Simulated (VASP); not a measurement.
# Harmonic vibrations of a molecule: molecules with fluorine

PBE, harmonic vibrations, VASP 6.6.1. k mesh: 1 × 1 × 1. Cutoff, mesh and other numerical settings are chosen for each system.

| System | SMILES | Zero-point energy (eV) | Vibrational entropy at 298 K (meV/K) |
|---|---|---|---|
| AlHSF₂ | [F][Al]([F])[SH] | 0.390 | 0.414 |
| BH₂S₂F | FB(S)S | 0.689 | 0.365 |
| BH₂SF | FBS | 0.661 | 0.125 |
| CHSF₃ | FC(F)(F)S | 0.605 | 0.334 |
| MoCH₃S₂F | [CH3][Mo]([F])(=[S])=[S] | 1.086 | 0.753 |
| SO₂F₂ | O=S(=O)(F)F | ? | ? |
| SOF₂ | O=S(F)F | 0.237 | 0.163 |
| VSF₃ | [F][V]([F])([F])=[S] | 0.243 | 0.493 |

What does the same calculation give for SO₂F₂?

## Answer

Zero-point energy (eV): 0.393; Vibrational entropy at 298 K (meV/K): 0.209.

## Input for AlHSF₂

INCAR.step1:
```
ALGO = Normal
EDIFF = 1E-8
EDIFFG = -0.002
ENCUT = 400
IBRION = 2
ISIF = 2
ISMEAR = 0
ISYM = 0
LASPH = T
LCHARG = F
LREAL = F
LWAVE = F
NELM = 100
NSW = 60
POTIM = 0.5
PREC = Accurate
SIGMA = 0.01
```

INCAR.step2:
```
ALGO = Normal
EDIFF = 1E-8
ENCUT = 400
IBRION = 5
ISMEAR = 0
ISYM = 0
LASPH = T
LCHARG = F
LREAL = F
LWAVE = F
NELM = 100
NFREE = 2
NSW = 1
POTIM = 0.015
PREC = Accurate
SIGMA = 0.01
```

KPOINTS:
```
k-points
0
Gamma
  1 1 1
```

POSCAR.step1:
```
AlHSF2
1.0
   11.0000000000      0.0000000000      0.0000000000
    0.0000000000     13.0000000000      0.0000000000
    0.0000000000      0.0000000000     12.0000000000
F Al S H
2 1 1 1
Direct
    0.5873454500      0.5477076900      0.6158125000
    0.5808363600      0.3628230800      0.4924041700
    0.5371727300      0.4821230800      0.5087708300
    0.4150181800      0.5506153800      0.3898541700
    0.4153545500      0.6404076900      0.4456541700
```

Commands (each step's output is kept before the next begins):
```
cat potpaw_PBE.64/F/POTCAR potpaw_PBE.64/Al/POTCAR potpaw_PBE.64/S/POTCAR potpaw_PBE.64/H/POTCAR > POTCAR
cp INCAR.step1 INCAR
cp POSCAR.step1 POSCAR
mpirun -np 4 vasp_gam > vasp.out
cp CONTCAR POSCAR
cp INCAR.step2 INCAR
mpirun -np 4 vasp_gam > vasp.out
```

Timing: 8 timed runs behind this (inputs of 4 to 8 atoms) took 11 to 30 min of wall time each (median 18 min), on 4 to 8 MPI ranks of various AMD EPYC and Intel Xeon processors. The hosts were shared with other jobs, which can slow a run.
